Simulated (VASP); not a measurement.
Consider the following.

```
Ge
1.0
    0.00000     2.80724     2.80724
    2.80724     0.00000     2.80724
    2.80724     2.80724     0.00000
Ge
2
Direct
  0.00000   0.00000   0.00000
  0.25000   0.25000   0.25000
```

These are LDA (Ceperley-Alder, Perdew-Zunger), VASP's LDA PAW potentials (set 64) (plane waves; VASP 6.6.1) values and carry that method's errors. Numerical set-up: 480 eV cut-off, 10×10×10 Γ-centred mesh, Gaussian smearing of 0.050 eV, potentials Ge_d.

Each row applies one change to this cell, which was relaxed at other settings and keeps the small stress of the first row; at a fixed cut-off the stress holds a Pulay part, so it need not integrate to ΔE exactly. Stress is in GPa, positive when the cell is compressed; gaps are those on the k-mesh, and 0.00 means metallic.

```tsv
change	ΔE (meV/atom)	σxx	σyy	σzz	largest shear component, with its sign (GPa)	largest force (eV/Å)	gap (eV)
none	0.0	0.22	0.22	0.22	0.00	0.000	0.07
shear strain γ_xy = +0.5 % with the ions relaxed	0.1	0.23	0.23	0.23	-0.30	0.004	0.04
shear strain γ_xy = -0.5 % with the ions relaxed	0.1	0.23	0.23	0.23	0.30	0.004	0.04
shear strain γ_xy = +1.0 % with the ions relaxed	0.4	0.25	0.25	0.25	-0.61	0.000	0.00
shear strain γ_xy = -1.0 % with the ions relaxed	0.4	0.24	0.24	0.24	0.62	0.000	0.00
shear strain γ_xy = +1.5 % with the ions relaxed	1.0	0.26	0.26	0.26	-0.91	0.000	0.00
shear strain γ_xy = -1.5 % with the ions relaxed	1.0	0.26	0.26	0.25	0.92	0.000	0.00
shear strain γ_xy = +2.0 % with the ions relaxed	1.7	0.28	0.28	0.26	-1.22	0.000	0.00
shear strain γ_xy = -2.0 % with the ions relaxed	1.7	0.27	0.27	0.25	1.23	0.000	0.00
shear strain γ_xy = +2.5 % with the ions relaxed	2.7	0.29	0.29	0.25	-1.54	0.000	0.00
shear strain γ_xy = -2.5 % with the ions relaxed	2.7	0.29	0.29	0.24	1.54	0.000	0.00
shear strain γ_xy = +3.0 % with the ions relaxed	3.8	0.31	0.31	0.24	-1.85	0.000	0.00
shear strain γ_xy = -3.0 % with the ions relaxed	3.9	0.31	0.31	0.24	1.85	0.000	0.00
```

Failed runs are left out, and for metals the shear rows, which the mesh's noise covers.

The compound is Ge in the diamond structure.
